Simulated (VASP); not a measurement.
Level of theory: PBE GGA, VASP's PBE PAW potentials (set 64) (plane waves; VASP).

VASP input:

File KPOINTS:
```
Automatic mesh
0
Gamma
4 4 4
0 0 0
```

INCAR:
```
ALGO = Normal
EDIFF = 1E-6
EDIFFG = -0.02
ENCUT = 400
GGA = PE
IBRION = 2
ISIF = 3
ISMEAR = 0
LASPH = T
LCHARG = F
LMAXMIX = 4
LREAL = F
LWAVE = F
NELM = 100
NSW = 60
PREC = Accurate
SIGMA = 0.05
SYSTEM = FeS2
```

POSCAR:
```
FeS2
1
    5.4012363228    -0.0000000000    -0.0000000000
    0.0000000000     5.4012363228    -0.0000000000
    0.0000000000     0.0000000000     5.4012363228
Fe S
4 8
Direct
  0.0000000000   0.5000000000   0.5000000000
  0.5000000000   0.0000000000   0.5000000000
  0.0000000000   0.0000000000   0.0000000000
  0.5000000000   0.5000000000   0.0000000000
  0.6169058922   0.8830941078   0.1169058922
  0.1169058922   0.6169058922   0.8830941078
  0.6169058922   0.6169058922   0.6169058922
  0.3830941078   0.3830941078   0.3830941078
  0.8830941078   0.1169058922   0.6169058922
  0.8830941078   0.3830941078   0.1169058922
  0.1169058922   0.8830941078   0.3830941078
  0.3830941078   0.1169058922   0.8830941078
```

POTCAR, in this order: Fe S (PBE.64 set). Program: vasp_std.

What VASP printed:

**OSZICAR**
```
       N       E                     dE             d eps       ncg     rms          rms(c)
DAV:   1     0.719289830308E+03    0.71929E+03   -0.28866E+04  1056   0.143E+03
DAV:   2     0.391223958801E+02   -0.68017E+03   -0.65796E+03  1056   0.397E+02
DAV:   3    -0.707764795870E+02   -0.10990E+03   -0.10399E+03  1600   0.159E+02
DAV:   4    -0.783075146252E+02   -0.75310E+01   -0.74292E+01  1576   0.444E+01
DAV:   5    -0.784872875974E+02   -0.17977E+00   -0.17887E+00  1632   0.785E+00    0.395E+01
DAV:   6    -0.963029653210E+02   -0.17816E+02   -0.25199E+02  1640   0.140E+02    0.509E+01
DAV:   7    -0.709006625179E+02    0.25402E+02   -0.12149E+02  1624   0.144E+02    0.147E+01
DAV:   8    -0.726668762359E+02   -0.17662E+01   -0.21316E+01  1424   0.190E+01    0.925E+00
DAV:   9    -0.721403964228E+02    0.52648E+00   -0.20836E+00  1616   0.133E+01    0.321E+00
DAV:  10    -0.721161014208E+02    0.24295E-01   -0.41217E-01  1680   0.334E+00    0.968E-01
DAV:  11    -0.721130531835E+02    0.30482E-02   -0.26253E-02  1480   0.122E+00    0.278E-01
DAV:  12    -0.721130410612E+02    0.12122E-04   -0.21381E-03  1528   0.279E-01    0.179E-01
DAV:  13    -0.721128734246E+02    0.16764E-03   -0.41171E-04  1688   0.123E-01    0.814E-02
DAV:  14    -0.721128410364E+02    0.32388E-04   -0.12613E-04  1672   0.650E-02    0.203E-02
DAV:  15    -0.721128432192E+02   -0.21828E-05   -0.72518E-06  1160   0.228E-02    0.139E-02
DAV:  16    -0.721128435628E+02   -0.34362E-06   -0.30929E-07   768   0.590E-03
   1 F= -.72112844E+02 E0= -.72112844E+02  d E =-.721128E+02
```

**OUTCAR**
```
------------------------ aborting loop because EDIFF is reached ----------------------------------------
  FORCE on cell =-STRESS in cart. coord.  units (eV):
  Direction    XX          YY          ZZ          XY          YZ          ZX
  --------------------------------------------------------------------------------------
  Total        0.1963811      0.1963811      0.1963811     -0.0000000      0.0000000     -0.0000000
  in kB        1.9967820      1.9967820      1.9967820     -0.0000000      0.0000000     -0.0000000
  external PRESSURE =       1.9967820 kB  Pullay stress =       0.0000000 kB
  volume of cell :      157.57
      direct lattice vectors                 reciprocal lattice vectors
     5.401236323  0.000000000  0.000000000     0.185142797  0.000000000  0.000000000
     0.000000000  5.401236323  0.000000000     0.000000000  0.185142797  0.000000000
     0.000000000  0.000000000  5.401236323     0.000000000  0.000000000  0.185142797
  FREE ENERGIE OF THE ION-ELECTRON SYSTEM (eV)
  ---------------------------------------------------
  free  energy   TOTEN  =       -72.1128435628 eV

  energy  without entropy=      -72.1128435628  energy(sigma->0) =      -72.11284356

 reached required accuracy - stopping structural energy minimisation
```
(Selected blocks of OUTCAR.)

File OUTCAR:
```
 val. band max:        7.9166881155   @ k =   0.5000   0.0000   0.0000

 cond. band min:       8.3788384975   @ k =   0.0000   0.0000   0.0000


 Fermi energy:         8.1468453918

 k-point     1 :       0.0000    0.0000    0.0000
  band No.  band energies     occupation
      1      -8.8863      2.00000
      2      -6.6677      2.00000
      3      -6.6677      2.00000
      4      -6.6677      2.00000
      5      -4.4291      2.00000
      6      -4.4291      2.00000
      7      -4.4291      2.00000
      8      -2.9347      2.00000
      9       1.3383      2.00000
     10       1.3383      2.00000
     11       1.3383      2.00000
     12       2.1348      2.00000
     13       2.1348      2.00000
     14       2.1349      2.00000
     15       2.9839      2.00000
     16       2.9839      2.00000
     17       3.0275      2.00000
     18       3.0275      2.00000
     19       3.0275      2.00000
     20       3.3836      2.00000
     21       4.1697      2.00000
     22       4.1697      2.00000
     23       4.1697      2.00000
     24       4.5107      2.00000
     25       4.5107      2.00000
     26       5.5354      2.00000
     27       5.5354      2.00000
     28       5.5354      2.00000
     29       6.8959      2.00000
     30       6.8959      2.00000
     31       6.8959      2.00000
     32       7.4276      2.00000
     33       7.4276      2.00000
     34       7.5901      2.00000
     35       7.5901      2.00000
     36       7.5901      2.00000
     37       7.6391      2.00000
     38       7.6391      2.00000
     39       7.6391      2.00000
     40       7.8761      2.00000
     41       8.3788      0.00000
     42       9.4601      0.00000
     43       9.4601      0.00000
     44       9.4601      0.00000
     45      10.9981      0.00000
     46      11.2025      0.00000
     47      11.2737      0.00000
     48      11.2738      0.00000

 k-point     2 :       0.2500    0.0000    0.0000
  band No.  band energies     occupation
...
```

The compound is FeS2 in the pyrite structure. It was relaxed first. The start is the result of an earlier pass. The run is not spin-polarised, so no magnetic state was tried.
